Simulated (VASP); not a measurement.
# Au (Gold): structure and properties in VASP, part 4 of 5

What structure and properties does PBEsol give Au (Gold), and how near are they to the measured ones? Left out of this account: 1 further run (phonons: it ended without a result to show). The start is a cell from a database of measured crystal structures.

VASP 6.6.1, plane waves and PAW; the level of theory is named at each step.

Still holding for the runs below: This run has no spin polarisation. Its electron count is odd, so without a moment it is a metal by construction.

So far. Step 10 (Volume scan with PBEsol, volume scale 1.02): The run ends at a pressure of -3.34 GPa.

The database entry behind the starting cell differs from later determinations by our own check (about 0.15 % short), so it need not match the best structure at ambient conditions.

## 11. Volume scan with PBEsol, volume scale 1.04

Level of this step: PBEsol; plane waves and PAW (Au) (VASP).

File INCAR:

```
SYSTEM = Au
PREC = Accurate
ENCUT = 400
EDIFF = 1E-06
NELM = 100
ISMEAR = 1
SIGMA = 0.2
LREAL = .FALSE.
ALGO = Normal
GGA = PS
NBANDS = 11
LASPH = .TRUE.
LORBIT = 11
LWAVE = .FALSE.
LCHARG = .FALSE.
KPAR = 2
ISIF = 2
```

File POSCAR:

```
Au
1.0
    0.0000000000      2.0672743662      2.0672743662
    2.0672743662      0.0000000000      2.0672743662
    2.0672743662      2.0672743662      0.0000000000
Au
1
Direct
    0.0000000000      0.0000000000      0.0000000000
```

File KPOINTS:

```
Automatic mesh
0
Gamma
9 9 9
0 0 0
```

PAW data sets: Au (PBE family, release 64).

Launch:

```bash
> mpirun -np 2 vasp_std
```

What it wrote:

```text
[... set-up lines as in an earlier step ...]
 entering main loop
       N       E                     dE             d eps       ncg     rms          rms(c)
DAV:   1     0.383506538721E+02    0.38351E+02   -0.49128E+03   818   0.706E+02
DAV:   2    -0.377388471766E+01   -0.42125E+02   -0.39388E+02   875   0.167E+02
DAV:   3    -0.426685668609E+01   -0.49297E+00   -0.49267E+00   866   0.176E+01
DAV:   4    -0.426845198592E+01   -0.15953E-02   -0.15953E-02   845   0.117E+00
[...]
DAV:   9    -0.393491893254E+01    0.14096E-04   -0.10093E-04   872   0.807E-02    0.226E-02
DAV:  10    -0.393492052671E+01   -0.15942E-05   -0.36800E-06   851   0.170E-02    0.293E-03
DAV:  11    -0.393492059591E+01   -0.69193E-07   -0.56192E-08   448   0.193E-03
   1 F= -.39349206E+01 E0= -.39349384E+01  d E =0.533034E-04
```

Wall time 2 s (2 MPI ranks of Intel Xeon 6975P-C (Granite Rapids), shared host); peak memory 0.23 GiB; 3 s of CPU time.

OUTCAR, selected parts (step 11):

```text
  Total       -0.6875768     -0.6875768     -0.6875768      0.0000000      0.0000000     -0.0000000
  in kB      -62.3458318    -62.3458318    -62.3458318      0.0000000      0.0000000     -0.0000000
  external PRESSURE =     -62.3458318 kB  Pullay stress =       0.0000000 kB

 POSITION                                       TOTAL-FORCE (eV/Angst)
 -----------------------------------------------------------------------------------
      0.00000      0.00000      0.00000        -0.000000      0.000000     -0.000000
 -----------------------------------------------------------------------------------
    total drift:                                0.000000      0.000000      0.000000

  FREE ENERGIE OF THE ION-ELECTRON SYSTEM (eV)
  ---------------------------------------------------
  free  energy   TOTEN  =        -3.9349205959 eV

  energy  without entropy=       -3.9349738993  energy(sigma->0) =       -3.93493836

[... 1 part as in an earlier step ...]

[... 2 further parts left out ...]
[key lines of the parts left out:]
E-fermi :   8.7475
```

The pressure falls from -3.34 to -6.23 GPa.

The run ends at a pressure of -6.23 GPa.

## 12. Volume scan with PBEsol, volume scale 1.06

A prediction first. A parabola through the 6 pressures of evenly scaled cells so far, P = 0.00 -178.9 t +514 t² GPa with t = ln(V/V₁) and V₁ the volume at scale 1, gives -8.68 GPa at t = +0.0583.

INCAR is that of step 11.

File POSCAR:

```
Au
1.0
    0.0000000000      2.0804420739      2.0804420739
    2.0804420739      0.0000000000      2.0804420739
    2.0804420739      2.0804420739      0.0000000000
Au
1
Direct
    0.0000000000      0.0000000000      0.0000000000
```

KPOINTS is that of step 11.

Launch:

```bash
> mpirun -np 2 vasp_std
```

What it wrote:

```text
[... set-up lines as in an earlier step ...]
 entering main loop
       N       E                     dE             d eps       ncg     rms          rms(c)
DAV:   1     0.377045186946E+02    0.37705E+02   -0.47825E+03   882   0.701E+02
DAV:   2    -0.380274595354E+01   -0.41507E+02   -0.38813E+02   875   0.165E+02
DAV:   3    -0.424978710281E+01   -0.44704E+00   -0.44683E+00   863   0.167E+01
DAV:   4    -0.425121991953E+01   -0.14328E-02   -0.14328E-02   854   0.111E+00
[...]
DAV:   9    -0.391916497390E+01    0.87769E-05   -0.35268E-05   860   0.464E-02    0.124E-02
DAV:  10    -0.391916778256E+01   -0.28087E-05   -0.16168E-06   839   0.123E-02    0.553E-04
DAV:  11    -0.391916782365E+01   -0.41090E-07   -0.35674E-08   436   0.146E-03
   1 F= -.39191678E+01 E0= -.39192661E+01  d E =0.294883E-03
```

Run time: 2 s. Hardware: 2 MPI ranks; peak memory 0.23 GiB; 3 s of CPU time.

From OUTCAR (step 12):

```text
  Total       -0.9855891     -0.9855891     -0.9855891     -0.0000000     -0.0000000     -0.0000000
  in kB      -87.6818311    -87.6818311    -87.6818311     -0.0000000     -0.0000000     -0.0000000
  external PRESSURE =     -87.6818311 kB  Pullay stress =       0.0000000 kB

 POSITION                                       TOTAL-FORCE (eV/Angst)
 -----------------------------------------------------------------------------------
      0.00000      0.00000      0.00000        -0.000000     -0.000000     -0.000000
 -----------------------------------------------------------------------------------
    total drift:                                0.000000      0.000000      0.000000

  FREE ENERGIE OF THE ION-ELECTRON SYSTEM (eV)
  ---------------------------------------------------
  free  energy   TOTEN  =        -3.9191678237 eV

  energy  without entropy=       -3.9194627071  energy(sigma->0) =       -3.91926612

[... 1 part as in an earlier step ...]

[... 2 further parts left out ...]
[key lines of the parts left out:]
E-fermi :   8.5103
```

The pressure falls from -6.23 to -8.77 GPa. The parabola predicted -8.68 GPa, +0.09 GPa off.

## 13. The series together

Times are for 2 MPI ranks of Intel Xeon 6975P-C (Granite Rapids), shared host. The series side by side:

```csv
no.,volume scale,energy above the lowest point (meV/atom),pressure (GPa),time,memory (GiB)
1,0.94,39.72,13.05,1.8 s,0.22
2,0.96,16.99,8.140,2 s,0.23
3,0.98,4.05,3.824,2 s,0.23
4,1,0,0.01073,2 s,0.23
5,1.02,3.7,-3.339,2 s,0.23
6,1.04,13.75,-6.235,2 s,0.23
7,1.06,29.43,-8.768,2 s,0.23
```

## 14. Fit for PBEsol

This step: Birch-Murnaghan fit, PBEsol; plane waves and PAW (VASP 6.6.1).

Derived from the runs above.

Numbers from this step:

* pressure derivative of the bulk modulus: 6.291
* r.m.s. error of the fit: 6.40e-5 eV/atom
* minimum inside the sampled range: yes
* bulk modulus: 178.1 GPa
* equilibrium volume of the fit: 16.99 Å³/atom

The energy above the fitted minimum by volume:

```csv
volume (Å³/atom),energy above the fitted minimum (eV/atom)
15.970,0.0396
16.310,0.0169
16.650,0.00397
16.990,-8.5e-5
17.330,0.00362
17.669,0.0137
18.009,0.0293
```

The fitted volume lies +0.01 % from the relaxed one.

## 15. Elastic constants (PBEsol)

This step: PBEsol; plane waves and PAW (Au) (VASP 6.6.1).

IBRION = 6 with ISIF = 3 strains the cell both ways at fixed fractional positions, and adds the ions' share afterwards from the force constants. Stress converges slowly with the basis, so the cutoff is raised.

INCAR, as its differences from that of step 12:

```diff
@@ -2,4 +2,4 @@
 PREC = Accurate
-ENCUT = 400
-EDIFF = 1E-06
+ENCUT = 500
+EDIFF = 1E-07
 NELM = 100
@@ -16,2 +16,6 @@
 KPAR = 2
-ISIF = 2
+IBRION = 6
+NFREE = 2
+POTIM = 0.015
+ISIF = 3
+NSW = 1
```

File POSCAR:

```
Au
1.0
    0.0000000000      2.0404236080      2.0404236080
    2.0404236080      0.0000000000      2.0404236080
    2.0404236080      2.0404236080      0.0000000000
Au
1
Direct
    0.0000000000      0.0000000000      0.0000000000
```

File KPOINTS:

```
Automatic mesh
0
Gamma
30 30 30
0 0 0
```

Launch:

```bash
> mpirun -np 2 vasp_std
```

What it wrote:

```text
[... set-up lines as in an earlier step ...]
 entering main loop
       N       E                     dE             d eps       ncg     rms          rms(c)
DAV:   1     0.454039091328E+02    0.45404E+02   -0.55374E+03 17486   0.862E+02
DAV:   2    -0.366799516434E+01   -0.49072E+02   -0.46187E+02 18623   0.188E+02
DAV:   3    -0.426229200955E+01   -0.59430E+00   -0.59373E+00 19023   0.203E+01
DAV:   4    -0.426417237005E+01   -0.18804E-02   -0.18803E-02 18572   0.133E+00
DAV:   5    -0.426418586165E+01   -0.13492E-04   -0.13491E-04 19094   0.109E-01    0.967E+00
DAV:   6    -0.395034483070E+01    0.31384E+00   -0.90201E-01 17405   0.806E+00    0.598E+00
DAV:   7    -0.392744973673E+01    0.22895E-01   -0.77647E-02 18899   0.233E+00    0.287E+00
DAV:   8    -0.392444505413E+01    0.30047E-02   -0.17467E-03 17783   0.416E-01    0.288E-01
DAV:   9    -0.392443215168E+01    0.12902E-04   -0.83470E-06 18722   0.282E-02    0.113E-02
DAV:  10    -0.392443523511E+01   -0.30834E-05   -0.11049E-06 18395   0.919E-03    0.106E-03
DAV:  11    -0.392443524881E+01   -0.13696E-07   -0.42946E-08 11598   0.182E-03
   1 F= -.39244352E+01 E0= -.39247064E+01  d E =0.813575E-03
 Found     1 degrees of freedom:
 Adding 6 more for cell shape distortion
 Finite differences POTIM= 0.01500 DOF=   7
 bond charge predicted
       N       E                     dE             d eps       ncg     rms          rms(c)
DAV:   1    -0.395686873438E+01   -0.32433E-01   -0.10276E+00 47397   0.909E+00    0.110E+00
DAV:   2    -0.392527095908E+01    0.31598E-01   -0.85826E-02 47004   0.253E+00    0.493E-01
DAV:   3    -0.392237981035E+01    0.28911E-02   -0.67024E-03 49314   0.672E-01    0.327E-01
DAV:   4    -0.392200947318E+01    0.37034E-03   -0.92027E-04 46715   0.248E-01    0.355E-02
DAV:   5    -0.392201509325E+01   -0.56201E-05   -0.30877E-05 50711   0.463E-02    0.157E-02
DAV:   6    -0.392201473418E+01    0.35906E-06   -0.16894E-06 48332   0.129E-02    0.312E-03
DAV:   7    -0.392201478202E+01   -0.47837E-07   -0.64529E-08 27674   0.213E-03
   2 F= -.39220148E+01 E0= -.39222233E+01  d E =0.625596E-03
[... from here on, the cycles between the ionic steps are left out ...]
   3 F= -.39220077E+01 E0= -.39221894E+01  d E =0.545018E-03
   4 F= -.39220149E+01 E0= -.39222234E+01  d E =0.625590E-03
   5 F= -.39220077E+01 E0= -.39221894E+01  d E =0.545017E-03
   6 F= -.39220148E+01 E0= -.39222233E+01  d E =0.625590E-03
   7 F= -.39220077E+01 E0= -.39221894E+01  d E =0.545018E-03
   8 F= -.39238886E+01 E0= -.39240913E+01  d E =0.608187E-03
   9 F= -.39238885E+01 E0= -.39240912E+01  d E =0.608051E-03
  10 F= -.39238886E+01 E0= -.39240913E+01  d E =0.608147E-03
  11 F= -.39238886E+01 E0= -.39240913E+01  d E =0.608165E-03
  12 F= -.39238885E+01 E0= -.39240912E+01  d E =0.608146E-03
  13 F= -.39238886E+01 E0= -.39240913E+01  d E =0.608149E-03
  14 F= -.39244351E+01 E0= -.39247062E+01  d E =0.813576E-03
 Finite differences progress:
  Degree of freedom:   7/  7
  Displacement:        1/  2
  Total:              13/ 14
 bond charge predicted
       N       E                     dE             d eps       ncg     rms          rms(c)
DAV:   1    -0.392151217019E+01    0.29229E-02   -0.52986E+00 16544   0.149E+01    0.888E-02
DAV:   2    -0.392478284197E+01   -0.32707E-02   -0.35191E-02 18146   0.184E+00    0.563E-02
DAV:   3    -0.392443693990E+01    0.34590E-03   -0.12149E-03 18365   0.244E-01    0.895E-03
DAV:   4    -0.392443513202E+01    0.18079E-05   -0.14142E-05 18980   0.302E-02    0.359E-03
DAV:   5    -0.392443508687E+01    0.45149E-07   -0.55163E-07 18653   0.625E-03
  15 F= -.39244351E+01 E0= -.39247063E+01  d E =0.813574E-03
 Finite differences progress:
  Degree of freedom:   7/  7
  Displacement:        2/  2
  Total:              14/ 14
```

It took 15 min on 2 MPI ranks; peak memory 3.9 GiB; 30 min of CPU time.

From OUTCAR (step 15):

```text
   k-points           NKPTS =    752   k-points in BZ     NKDIM =    752   number of bands    NBANDS=     11

   ENCUT  =  500.0 eV  36.75 Ry    6.06 a.u.   5.26  5.26  5.26*2*pi/ulx,y,z

   NELECT =      11.0000    total number of electrons

 E-fermi :   9.3472

 k-point     1 :       0.0000    0.0000    0.0000
  band No.  band energies     occupation
    ...
      2       4.6334      2.00000
      3       4.6334      2.00000
      4       4.6334      2.00000
      5       6.1714      2.00000
      6       6.1714      2.00000
      7      23.8251      0.00000
      8      27.8369      0.00000
      9      27.8369      0.00000
     10      27.8369      0.00000
     11      32.7134      0.00000

  Total       -0.0049797     -0.0049797     -0.0049797     -0.0000000     -0.0000000      0.0000000
  in kB       -0.4695914     -0.4695914     -0.4695914     -0.0000000     -0.0000000      0.0000000
  external PRESSURE =      -0.4695914 kB  Pullay stress =       0.0000000 kB

 POSITION                                       TOTAL-FORCE (eV/Angst)
 -----------------------------------------------------------------------------------
     -0.01500      0.00000      0.00000         0.000000      0.000000     -0.000000
 -----------------------------------------------------------------------------------
    total drift:                               -0.000598      0.000000      0.000000

  FREE ENERGIE OF THE ION-ELECTRON SYSTEM (eV)
  ---------------------------------------------------
  free  energy   TOTEN  =        -3.9244350869 eV

  energy  without entropy=       -3.9252486613  energy(sigma->0) =       -3.92470628

  SYMMETRIZED ELASTIC MODULI (kBar)
 Direction    XX          YY          ZZ          XY          YZ          ZX
 --------------------------------------------------------------------------------
 XX        2026.0198   1613.7261   1613.7261      0.0000      0.0000      0.0000
 YY        1613.7261   2026.0198   1613.7261     -0.0000      0.0000      0.0000
 ZZ        1613.7261   1613.7261   2026.0198      0.0000      0.0000     -0.0000
 XY           0.0000     -0.0000      0.0000    442.5469      0.0000      0.0000
 YZ           0.0000      0.0000      0.0000      0.0000    442.5469      0.0000
 ZX           0.0000      0.0000     -0.0000      0.0000      0.0000    442.5469
 --------------------------------------------------------------------------------

 Eigenvectors and eigenvalues of the dynamical matrix
 ----------------------------------------------------

   1 f  =    0.000000 THz     0.000000 2PiTHz    0.000000 cm-1     0.000000 meV
             X         Y         Z           dx          dy          dz
      0.000000  0.000000  0.000000     1.000000    0.000000    0.000000

   2 f  =    0.000000 THz     0.000000 2PiTHz    0.000000 cm-1     0.000000 meV
             X         Y         Z           dx          dy          dz
      0.000000  0.000000  0.000000     0.000000    1.000000    0.000000

   3 f  =    0.000000 THz     0.000000 2PiTHz    0.000000 cm-1     0.000000 meV
             X         Y         Z           dx          dy          dz
      0.000000  0.000000  0.000000     0.000000    0.000000    1.000000

 ELASTIC MODULI CONTR FROM IONIC RELAXATION (kBar)
 Direction    XX          YY          ZZ          XY          YZ          ZX
 --------------------------------------------------------------------------------
 XX           0.0000      0.0000      0.0000      0.0000      0.0000      0.0000
 YY           0.0000      0.0000      0.0000      0.0000      0.0000      0.0000
 ZZ           0.0000      0.0000      0.0000      0.0000      0.0000      0.0000
 XY           0.0000      0.0000      0.0000      0.0000      0.0000      0.0000
 YZ           0.0000      0.0000      0.0000      0.0000      0.0000      0.0000
 ZX           0.0000      0.0000      0.0000      0.0000      0.0000      0.0000
 --------------------------------------------------------------------------------

 TOTAL ELASTIC MODULI (kBar)
 Direction    XX          YY          ZZ          XY          YZ          ZX
 --------------------------------------------------------------------------------
 XX        2026.0198   1613.7261   1613.7261      0.0000      0.0000      0.0000
 YY        1613.7261   2026.0198   1613.7261     -0.0000      0.0000      0.0000
 ZZ        1613.7261   1613.7261   2026.0198      0.0000      0.0000     -0.0000
 XY           0.0000     -0.0000      0.0000    442.5469      0.0000      0.0000
 YZ           0.0000      0.0000      0.0000      0.0000    442.5469      0.0000
 ZX           0.0000      0.0000     -0.0000      0.0000      0.0000    442.5469
 --------------------------------------------------------------------------------

[... 3 parts as in an earlier step ...]

[... 12 further parts left out ...]
```

CONTCAR:

```
Au
   1.00000000000000
     0.0000000000000000    2.0404236080000002    2.0404236080000002
     2.0404236080000002    0.0000000000000000    2.0404236080000002
     2.0404236080000002    2.0404236080000002    0.0000000000000000
  Au
     1
Direct
     0.0036757073240058   -0.0036757073240058   -0.0036757073240058
```

The last energy, forces, stress and levels in OUTCAR belong to the last displaced cell, not to the cell of POSCAR.

This step gave:

```
irreducible k-points      : 752
pressure of the cell      : -0.04581 GPa
largest force of the cell : 0 eV/Å
mechanically stable       : yes
bulk modulus (Voigt)      : 175.1 GPa
shear modulus (Voigt)     : 34.80 GPa
bulk modulus (Hill)       : 175.1 GPa
shear modulus (Hill)      : 32.57 GPa
Young's modulus           : 92.00 GPa
Poisson's ratio           : 0.4124
```

Elastic constants with relaxed ions, Voigt order xx yy zz yz xz xy (GPa):

```
202.6 161.4 161.4   0.0   0.0   0.0
161.4 202.6 161.4   0.0   0.0   0.0
161.4 161.4 202.6   0.0   0.0   0.0
  0.0   0.0   0.0  44.3   0.0   0.0
  0.0   0.0   0.0   0.0  44.3   0.0
  0.0   0.0   0.0   0.0   0.0  44.3
```

The bulk modulus from the tensor differs from that of the volume scan by -2 %; the two differ in cutoff and mesh, and so in the cell's distance from its minimum. B/G is 5.38, which by Pugh's rule of thumb (1.75) points to a ductile solid. The Zener ratio 2C44/(C11 - C12) is 2.15, where 1 means isotropic. With the density of 19.25 g/cm³ the Hill moduli give sound speeds of 3.37 km/s (longitudinal) and 1.30 km/s (transverse), and from their mean a Debye temperature of 171 K.

## 16. Core levels (PBEsol)

ICORELEVEL = 1 prints the core eigenvalues in the potential of the ground state.

File INCAR:

```
SYSTEM = Au
PREC = Accurate
ENCUT = 400
EDIFF = 1E-06
NELM = 100
ISMEAR = 1
SIGMA = 0.2
LREAL = .FALSE.
ALGO = Normal
GGA = PS
NBANDS = 11
LASPH = .TRUE.
LORBIT = 11
LWAVE = .FALSE.
LCHARG = .FALSE.
KPAR = 2
ICORELEVEL = 1
```

POSCAR is that of step 15.

File KPOINTS:

```
Automatic mesh
0
Gamma
9 9 9
0 0 0
```

Launch:

```bash
> mpirun -np 2 vasp_std
```

What it wrote:

```text
[... set-up lines as in an earlier step ...]
 entering main loop
       N       E                     dE             d eps       ncg     rms          rms(c)
[... 11 cycles as in an earlier step ...]
   1 F= -.39483461E+01 E0= -.39486916E+01  d E =0.103640E-02
```

It took 2.2 s on 2 MPI ranks; peak memory 0.23 GiB; 3.2 s of CPU time.

OUTCAR, selected parts (step 16):

```text
   NELECT =      11.0000    total number of electrons

 the core state eigenenergies are
   1-  1s -80736.8703  2s -14233.1469  2p -12299.3584  3s  -3350.4876  3p  -2789.8597
       3d  -2192.1550  4s   -718.0038  4p   -534.2329  4d   -313.9087  4f    -69.3119
       5s    -96.2807  5p    -47.5941

 E-fermi :   9.2307

 k-point     1 :       0.0000    0.0000    0.0000
  band No.  band energies     occupation
    ...
      2       4.6412      2.00000
      3       4.6412      2.00000
      4       4.6412      2.00000
      5       6.1785      2.00000
      6       6.1785      2.00000
      7      23.8270      0.00000
      8      27.8360      0.00000
      9      27.8360      0.00000
     10      27.8360      0.00000
     11      32.7118      0.00000

[... 13 parts as in an earlier step ...]

[... 7 further parts left out ...]
```

These are scalar-relativistic Kohn-Sham levels of the ground state, with no core hole, so they are not binding energies.

This step gave:

```yaml
irreducible_k_points: 35
free_energy_toten: -3.948 eV
energy_at_zero_smearing: -3.949 eV
fermi_energy: 9.231 eV
pressure: 0.01073 GPa
```

Kohn-Sham core levels. Core levels, by row:

```csv
atom,shell,level below the Fermi level (eV)
Au1,1s,80746
Au1,2s,14242
Au1,2p,12309
Au1,3s,3360
Au1,3p,2799
Au1,3d,2201
Au1,4s,727.2
Au1,4p,543.5
Au1,4d,323.1
Au1,4f,78.54
Au1,5s,105.5
Au1,5p,56.82
```

(Continued in part 5 of 5.)

[Lines on the potential files, build, host, timing and source positions are cut from VASP's logs without a mark.]

[Logs are printed without paths, hosts, clocks, repeated set-up lines and the standing remarks that a program may print on its own settings, such as how far it seeks lower states.]

[Hosts, paths, dates, database ids (printed as entryN), source tags and the programs' standing remarks are cut or masked in the printed files.]

[A measured line is paired with the nearest computed mode of its activity, which favours agreement.]

[In band tables of VASP the shares of atoms and orbitals are scaled to a sum of 1 inside the atoms' spheres.]
